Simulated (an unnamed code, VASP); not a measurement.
# La2Bi2Se4OF (LaO0.5F0.5BiSe2, tetragonal ZrCuSiAs-type layered structure): VASP beside the unnamed code, part 2 of 2

Aim: how closely do two programs agree when they are given the same cell, functional and k mesh? The cell is invented: As first built, before any earlier steps moved the atoms or strained the cell (in the runner's words): 2x2x1 conventional cells of the LaBiSe2O type (40 atoms: 4 O, 4 F, 16 Se, 8 La, 8 Bi); O/F share their sites, the best of 600 random draws by like-pair counts in two shells; start lattice of LaBiSe2O; atoms moved at random by 0.02 A. It may not be a known or stable phase. Of the first pair: The structure shown is the start of the unnamed-code relaxation below; VASP solves that cell, so the two are compared at the walk's first step.

VASP 6.6.1 and the unnamed code.

So far: The structure; the unnamed code: relaxation, LDA.

### 3. VASP: single point, LDA, start cell, pair 1

Level of this step: LDA; plane waves and PAW (O, F, Se, La, Bi_d); invented cell (VASP).

The same cell, functional (in two slightly different forms), mesh and smearing now go to VASP, with its own data sets.

Lines of VASP's logs that name or quote its potential files are left out.

INCAR reads:

```
SYSTEM = La2Bi2Se4OF
PREC = Accurate
ENCUT = 520
EDIFF = 1E-06
NELM = 200
ISMEAR = 1
SIGMA = 0.15
LREAL = Auto
ALGO = Normal
GGA = CA
NBANDS = 208
LASPH = .TRUE.
LORBIT = 11
LWAVE = .FALSE.
LCHARG = .FALSE.
ISIF = 2
ISYM = 0
GGA_COMPAT = .FALSE.
LMAXMIX = 6
KPAR = 4
```

POSCAR reads:

```
La2Bi2Se4OF
1.0
    8.3080900000      0.0000000000      0.0000000000
    0.0000000000      8.3080900000      0.0000000000
    0.0000000000      0.0000000000     14.8436700000
O F Se La Bi
4 4 16 8 8
Direct
    0.0016128858      0.0006018230      0.9989712787
    0.2529341882      0.7514964330      0.9988567517
    0.4969252861      0.9984846096      0.0014619026
    0.7530130271      0.7538916887      0.9989578049
    0.2491306666      0.2533313915      0.0003031595
    0.0018415785      0.4968169579      0.9994967552
    0.7499557660      0.2491547395      0.9994428602
    0.4960706974      0.5039305063      0.0002021064
    0.9964985935      0.2525971673      0.1885382793
    0.2517425786      0.9995558546      0.8105205788
    0.9981957345      0.2508639170      0.6077405386
    0.2512129743      0.0015888128      0.3949629707
    0.0007342241      0.7524713863      0.1899597606
    0.2507555888      0.4998742190      0.8110123709
    0.9971726353      0.7463327913      0.6085018058
    0.2500454376      0.4987548281      0.3954884473
    0.5024259487      0.2502380210      0.1898519706
    0.7496428180      0.0009749533      0.8140776506
    0.5026546414      0.2494556511      0.6076933804
    0.7529648812      0.9998447297      0.3928273803
    0.5046647304      0.7494381982      0.1867530065
    0.7505094432      0.5056878296      0.8125214317
    0.5025102039      0.7449967441      0.6060697927
    0.7531574646      0.4992964689      0.3952526565
    0.0014323388      0.2512490837      0.9207695940
    0.2490945572      0.9991827243      0.0819810734
    0.0008545887      0.7462244631      0.9201700119
    0.2508759534      0.4999223648      0.0826817088
    0.4993686876      0.2532350998      0.9186070561
    0.7520741831      0.9981957345      0.0814690707
    0.5012223026      0.7480540052      0.9176302087
    0.7501844588      0.5029916623      0.0828703414
    0.0024915474      0.2510444639      0.3687295662
    0.2540174697      0.0007101512      0.6334215191
    0.0017091774      0.7454782026      0.3673821905
    0.2512972296      0.5021130007      0.6323907767
    0.5026426050      0.2487454999      0.3672609267
    0.7543250013      0.9970281978      0.6327074100
    0.4999103284      0.7500520577      0.3667691346
    0.7518214174      0.4976835831      0.6310231904
```

KPOINTS reads:

```
Points of the shifted mesh
18
Reciprocal
 0.0000000000  0.0000000000  0.2500000000 1
 0.0000000000  0.0000000000  0.7500000000 1
 0.0000000000  0.3333333333  0.2500000000 1
 0.0000000000  0.3333333333  0.7500000000 1
 0.0000000000  0.6666666667  0.2500000000 1
 0.0000000000  0.6666666667  0.7500000000 1
 0.3333333333  0.0000000000  0.2500000000 1
 0.3333333333  0.0000000000  0.7500000000 1
 0.3333333333  0.3333333333  0.2500000000 1
 0.3333333333  0.3333333333  0.7500000000 1
 0.3333333333  0.6666666667  0.2500000000 1
 0.3333333333  0.6666666667  0.7500000000 1
 0.6666666667  0.0000000000  0.2500000000 1
 0.6666666667  0.0000000000  0.7500000000 1
 0.6666666667  0.3333333333  0.2500000000 1
 0.6666666667  0.3333333333  0.7500000000 1
 0.6666666667  0.6666666667  0.2500000000 1
 0.6666666667  0.6666666667  0.7500000000 1
```

The projector-augmented-wave data sets are O, F, Se, La and Bi_d (LDA family, release 64).

Started as:

```
$ mpirun -np 4 vasp_std
```

Numbers of over 12 decimals in the logs are rounded to 6 here.

Log:

```text
[banner, memory and clock lines left out]
running    4 mpi-ranks, on    1 nodes
[...]
LDA part: xc-table for (Slater(with rela. corr.)+CA(PZ))
 , standard interpolation
 POSCAR, INCAR and KPOINTS ok, starting setup
[...]
entering main loop
       N       E                     dE             d eps       ncg     rms          rms(c)
DAV:   1     0.495086370633E+04    0.49509E+04   -0.14167E+05  7776   0.221E+03
DAV:   2     0.150793054809E+04   -0.34429E+04   -0.32417E+04  7896   0.588E+02
DAV:   3     0.221142190333E+03   -0.12868E+04   -0.12275E+04  8952   0.315E+02
DAV:   4    -0.176778052453E+03   -0.39792E+03   -0.37620E+03 11552   0.149E+02
[...]
DAV:  22    -0.247510067848E+03    0.27432E-05   -0.25972E-05 11312   0.151E-02    0.108E-02
DAV:  23    -0.247510066466E+03    0.13825E-05   -0.86946E-06  8776   0.105E-02    0.655E-03
DAV:  24    -0.247510066181E+03    0.28529E-06   -0.52050E-06  7912   0.757E-03
   1 F= -.24751007E+03 E0= -.24751774E+03  d E =0.230335E-01
```

From OUTCAR (step 3):

```text
  Total      -19.4513922    -21.0907289    -12.3332485      0.0887270      0.2210851     -0.0230538
  in kB      -30.4170854    -32.9805957    -19.2860989      0.1387467      0.3457215     -0.0360504
  external PRESSURE =     -27.5612600 kB  Pullay stress =       0.0000000 kB

 POSITION                                       TOTAL-FORCE (eV/Angst)
 -----------------------------------------------------------------------------------
      0.01340      0.00500     14.82840         0.044169      0.645269     -0.045451
      2.10140      6.24350     14.82670        -0.207046     -0.839354      0.387724
      4.12850      8.29550      0.02170         0.121986      0.821563     -0.264388
      6.25610      6.26340     14.82820        -0.050874     -0.907647      0.413784
      2.06980      2.10470      0.00450         0.129849      0.040405     -0.040542
      0.01530      4.12760     14.83620        -0.044040      0.000251      0.355892
      6.23070      2.07000     14.83540        -0.044795      0.310842      0.026631
      4.12140      4.18670      0.00300         0.218919     -0.374533      0.218028
      8.27900      2.09860      2.79860         0.059733      0.255714     -1.922696
      2.09150      8.30440     12.03110         0.004948      0.228003      1.677101
      8.29310      2.08420      9.02110         0.118054     -0.116297     -0.094785
      2.08710      0.01320      5.86270         0.037999     -0.050283     -0.074153
      0.00610      6.25160      2.81970         0.021884     -0.268658     -1.791041
      2.08330      4.15300     12.03840         0.019811     -0.248058      2.015239
[...]
-----------------------------------------------------------------------------------
    total drift:                               -0.002197     -0.004787      0.054207

  FREE ENERGIE OF THE ION-ELECTRON SYSTEM (eV)
  ---------------------------------------------------
  free  energy   TOTEN  =      -247.5100661806 eV

  energy  without entropy=     -247.5330996843  energy(sigma->0) =     -247.51774402

[... 3 further parts left out ...]
[key lines of the parts left out:]
E-fermi :   6.2856
```

The run ends at a pressure of -2.76 GPa, with forces up to 3.4 eV/Å.

### 4. Comparison

Known differences besides the potentials themselves: the two LDA forms differ slightly; the data sets hold 516 valence electrons in the unnamed code (on its default PAW (the set named soft_2) files) and 356 in VASP; the cutoff is 420 eV in the unnamed code and 520 eV in VASP (PREC = Accurate, projectors in real space); VASP's log shows a relativistic correction to its local exchange, the unnamed code's none. Total energies have different zeros and are not compared.

Forces on 10 of the 40 atoms, those with the largest forces and the largest differences (eV/Å; atoms numbered as in POSCAR):

| atom | unnamed code x, y, z | VASP x, y, z |
| --- | --- | --- |
| Se17 | -0.054, 0.268, -2.144 | -0.053, 0.266, -2.152 |
| Se18 | 0.004, 0.244, 1.187 | 0.004, 0.247, 1.217 |
| La25 | -0.224, -1.863, -2.800 | -0.225, -1.860, -2.808 |
| La27 | 0.066, 1.845, -1.435 | 0.066, 1.843, -1.442 |
| La28 | 0.005, 1.675, 2.592 | 0.005, 1.671, 2.597 |
| La29 | 0.133, -1.781, -2.440 | 0.135, -1.776, -2.444 |
| La31 | -0.048, 1.906, -1.167 | -0.047, 1.904, -1.174 |
| La32 | -0.089, 1.292, 2.317 | -0.089, 1.286, 2.318 |
| Bi34 | -0.040, 0.046, -1.149 | -0.046, 0.046, -1.172 |
| Bi39 | 0.057, -0.041, 1.006 | 0.055, -0.039, 1.030 |

The forces differ by 7.5 meV/Å r.m.s., which is 0.8 % of the r.m.s. force of 0.882 eV/Å (both taken over all components).

### 5. The unnamed code: relaxation, LDA

This run makes the geometry at which the two programs are then compared. The cell compared in this pair holds 919.87 Å³, against 1024.57 Å³ for the pair before.

The structure compared here is the end of the unnamed-code relaxation.

This is the run of step 2 again, met here at its other cell.

### 6. VASP: single point, LDA, relaxed cell, pair 2

The same cell, functional (in two slightly different forms), mesh and smearing now go to VASP, with its own data sets.

Edit INCAR of step 3 so:

```diff
@@ -2,3 +2,3 @@
 PREC = Accurate
-ENCUT = 520
+ENCUT = 600
 EDIFF = 1E-06
```

POSCAR reads:

```
La2Bi2Se4OF
1.0
    8.2797420000      0.0000250000      0.0021330000
    0.0000250000      8.2254000000      0.0155410000
    0.0038100000      0.0277670000     13.5068940000
O F Se La Bi
4 4 16 8 8
Direct
    0.0010100000      0.0082000000      0.9960200000
    0.2511000000      0.7418400000      0.0046200000
    0.5009800000      0.0083000000      0.9962400000
    0.7508800000      0.7418400000      0.0046600000
    0.2510800000      0.2594500000      0.9983500000
    0.0010000000      0.4906900000      0.0025300000
    0.7509200000      0.2594200000      0.9983300000
    0.5009700000      0.4906200000      0.0023300000
    0.0008300000      0.2531200000      0.1807700000
    0.2514900000      0.9980200000      0.8148400000
    0.0012100000      0.2430100000      0.6145000000
    0.2568000000      0.0011600000      0.3867900000
    0.0008300000      0.7525400000      0.1857500000
    0.2506200000      0.4965100000      0.8198100000
    0.0014100000      0.7550500000      0.6135900000
    0.2446500000      0.5009800000      0.3858700000
    0.5008500000      0.2539900000      0.1811400000
    0.7508200000      0.9979900000      0.8148500000
    0.5014000000      0.2548800000      0.6152300000
    0.7445600000      0.0008600000      0.3868200000
    0.5008100000      0.7516300000      0.1860800000
    0.7516600000      0.4965400000      0.8198300000
    0.5012100000      0.7430700000      0.6143000000
    0.7567200000      0.5012700000      0.3859000000
    0.0010900000      0.2370700000      0.8928800000
    0.2510500000      0.9935500000      0.0901500000
    0.0011200000      0.7565900000      0.9106400000
    0.2507300000      0.5127400000      0.1079200000
    0.5011000000      0.2375500000      0.8928400000
    0.7507400000      0.9935300000      0.0901400000
    0.5010600000      0.7564900000      0.9106100000
    0.7510300000      0.5127900000      0.1079100000
    0.0006900000      0.2494700000      0.3834900000
    0.2529400000      0.9999500000      0.6095300000
    0.0009000000      0.7523200000      0.3910200000
    0.2495000000      0.4985000000      0.6171100000
    0.5009000000      0.2536300000      0.3838800000
    0.7494500000      0.9998900000      0.6095600000
    0.5006900000      0.7479900000      0.3913900000
    0.7528900000      0.4985600000      0.6171000000
```

KPOINTS is that of step 3.

Started as:

```
$ mpirun -np 4 vasp_std
```

Log:

```text
[... set-up lines as in an earlier step ...]
 entering main loop
       N       E                     dE             d eps       ncg     rms          rms(c)
DAV:   1     0.522770937245E+04    0.52277E+04   -0.15399E+05  8040   0.254E+03
DAV:   2     0.169130605801E+04   -0.35364E+04   -0.33276E+04  7736   0.670E+02
DAV:   3     0.321440503021E+03   -0.13699E+04   -0.12904E+04  8448   0.342E+02
DAV:   4    -0.162449663133E+03   -0.48389E+03   -0.45787E+03 11368   0.168E+02
[...]
DAV:  20    -0.253718470009E+03   -0.18630E-05   -0.57336E-05 13376   0.291E-02    0.863E-03
DAV:  21    -0.253718471547E+03   -0.15374E-05   -0.28411E-05 10560   0.168E-02    0.663E-03
DAV:  22    -0.253718471030E+03    0.51711E-06   -0.40321E-06  7488   0.911E-03
   1 F= -.25371847E+03 E0= -.25372117E+03  d E =0.808461E-02
```

OUTCAR, selected parts (step 6):

```text
  Total        0.6351248      0.5855096      0.3387993     -0.0001843      0.0235744     -0.0032548
  in kB        1.1062213      1.0198046      0.5900998     -0.0003210      0.0410604     -0.0056690
  external PRESSURE =       0.9053752 kB  Pullay stress =       0.0000000 kB

 POSITION                                       TOTAL-FORCE (eV/Angst)
 -----------------------------------------------------------------------------------
      0.01216      0.09510     13.45327        -0.000775      0.001742     -0.000886
      2.07908      6.10207      0.07447         0.001941      0.000283      0.002069
      4.15178      0.09595     13.45731        -0.000280      0.003007     -0.001379
      6.21713      6.10208      0.07607         0.002092      0.000435     -0.001192
      2.08269      2.16181     13.48918         0.001024     -0.001493      0.000230
      0.00830      4.03619      0.04180        -0.000199      0.000132     -0.000140
      6.22123      2.16157     13.48997        -0.000236     -0.001017      0.001512
      4.14792      4.03562      0.04016         0.000829      0.000686     -0.000213
      0.00757      2.08703      2.44558        -0.000677     -0.003723     -0.009322
      2.08540      8.23175     11.02200         0.001167     -0.000697      0.004546
      0.01237      2.01592      8.30377        -0.000452      0.002689      0.006411
      2.12771      0.02029      5.22490         0.000046      0.001353     -0.005735
      0.00760      6.19510      2.52060        -0.000241      0.001448     -0.004682
      2.07820      4.10676     11.08134        -0.000047      0.000794      0.010893
[...]
-----------------------------------------------------------------------------------
    total drift:                                0.002308     -0.012128     -0.017084

  FREE ENERGIE OF THE ION-ELECTRON SYSTEM (eV)
  ---------------------------------------------------
  free  energy   TOTEN  =      -253.7184710296 eV

  energy  without entropy=     -253.7265556378  energy(sigma->0) =     -253.72116590

[... 1 part as in an earlier step ...]

[... 2 further parts left out ...]
[key lines of the parts left out:]
E-fermi :   7.1611
```

The run ends at a pressure of 0.09 GPa, with forces up to 0.012 eV/Å.

### 7. Side by side

What differs besides the data sets and the points named for the pairs above, as far as they apply: the data sets hold 516 valence electrons in the unnamed code (on its default PAW (the set named soft_2) files) and 356 in VASP; the cutoff is 420 eV in the unnamed code and 600 eV in VASP (PREC = Accurate, projectors in real space); the unnamed code's pressure holds a Pulay correction, VASP's none. Total energies have different zeros and are not compared.

The two programs side by side:

| quantity | unnamed code | VASP | difference |
| --- | --- | --- | --- |
| pressure (GPa) | 0.00 | 0.09 | -0.09 |

The largest component of a force difference here is 16 meV/Å.

### 8. Results

| Property | Result |
| --- | --- |
| r.m.s. force difference (single point, LDA, start cell, pair 1) | 0.85 % of the r.m.s. force |
| difference in pressure (single point, LDA, relaxed cell, pair 2) | -0.087 GPa |

In words: The r.m.s. force difference is 0.85 % of the r.m.s. force (single point, LDA, start cell, pair 1), within the 3 % picked in this series as the mark of a large difference. The data sets hold unlike numbers of valence electrons (516 in the unnamed code and 356 in VASP), so part of the differences may come from the potentials. How closely two codes agree says nothing of how well the functional describes the real material.

[Lines on the potential files, build, host, timing and source positions are cut from VASP's logs without a mark.]

[Logs are printed without paths, hosts, clocks, repeated set-up lines and the standing remarks that a program may print on its own settings, such as how far it seeks lower states.]

[Hosts, paths, dates, database ids (printed as entryN), source tags and the programs' standing remarks are cut or masked in the printed files.]

[VASP runs that did not converge can be left out without a line of their own.]
